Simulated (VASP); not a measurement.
**CsBe3Ge3: relaxation of cell and atoms with PBE**

CsBe3Ge3:

```xyz
7
Lattice="5.3880 0.0000 0.0000 0.0000 5.3880 0.0000 0.0000 0.0000 5.3880" Properties=species:S:1:pos:R:3 pbc="T T T"
Cs    0.0000    0.0000    0.0000
Be    0.0000    2.6940    2.6940
Be    2.6940    0.0000    2.6940
Be    2.6940    2.6940    0.0000
Ge    2.6940    0.0000    0.0000
Ge    0.0000    2.6940    0.0000
Ge    0.0000    0.0000    2.6940
```

The cell was built by a generator and needn't be a form met in nature.

The cell isn't the ideal one: species swapped into the Ca3PCl3 type (Pm-3m, No. 221).

```
Program                : VASP 6.6.1
Task                   : relaxation of cell and atoms
Functional             : PBE
Potentials or basis    : VASP PAW PBE potentials, release 64 (Cs_sv, Be, Ge_d)
Cutoff                 : 600 eV
k mesh                 : 8 × 8 × 8
Occupations            : gaussian, width 0.1 eV
Spin                   : no spin polarisation
Dipole correction      : no
Further INCAR settings : ALGO = Fast; EDIFF = 1e-07; IBRION = 2; EDIFFG = -0.01; NSW = 100; ISIF = 3
```

The relaxed volume is 23.02 Å³/atom and the relaxed cell is a = 5.442 Å, b = 5.442 Å, c = 5.442 Å, α = 90.00°, β = 90.00°, γ = 90.00°. The space group after relaxing (to 0.05 Å) is Pm-3m (No. 221) and the energy gained by relaxing is 2.3 meV/atom. The ionic steps are 3 and the pressure after relaxing is 0.0 GPa. The band gap on the k mesh is none (metal or under the smearing width).

Step by step:
```csv
step,energy change (eV),largest force (eV/Å),pressure (GPa),volume (Å³)
1,0.0000,0.0000,1.13,156.41
2,-0.0154,0.0000,0.26,160.01
3,-0.0164,0.0000,0.01,161.13
```

Final structure:
```cif
data_structure
_symmetry_space_group_name_H-M 'P 1'
_symmetry_Int_Tables_number 1
_cell_length_a 5.4416
_cell_length_b 5.4416
_cell_length_c 5.4416
_cell_angle_alpha 90.000
_cell_angle_beta 90.000
_cell_angle_gamma 90.000
_cell_volume 161.13
loop_
_atom_site_label
_atom_site_type_symbol
_atom_site_fract_x
_atom_site_fract_y
_atom_site_fract_z
_atom_site_occupancy
Cs1 Cs 0.00000 0.00000 0.00000 1
Be1 Be 0.00000 0.50000 0.50000 1
Be2 Be 0.50000 0.00000 0.50000 1
Be3 Be 0.50000 0.50000 0.00000 1
Ge1 Ge 0.50000 0.00000 0.00000 1
Ge2 Ge 0.00000 0.50000 0.00000 1
Ge3 Ge 0.00000 0.00000 0.50000 1
```

Levels at points of the mesh, in eV from the Fermi level:
```
           k point  band 27  band 28  band 29  band 30  band 31  band 32
(0.00, 0.00, 0.00)    -1.13    -1.13    -0.25     0.22     0.22     2.62
(0.50, 0.00, 0.00)    -1.47    -1.47    -1.01     0.21     2.82     2.83
(0.50, 0.50, 0.00)    -2.16    -0.85    -0.83     1.03     1.62     1.68
(0.50, 0.50, 0.50)    -0.72    -0.65    -0.65     1.99     1.99     1.99
```

It took 7.7 min on 1 thread of Intel(R) Xeon(R) Platinum 8559C (Emerald Rapids), on a shared host, peak memory 0.47 GiB.

The run has no spin-orbit coupling, so splittings on Cs are missing.
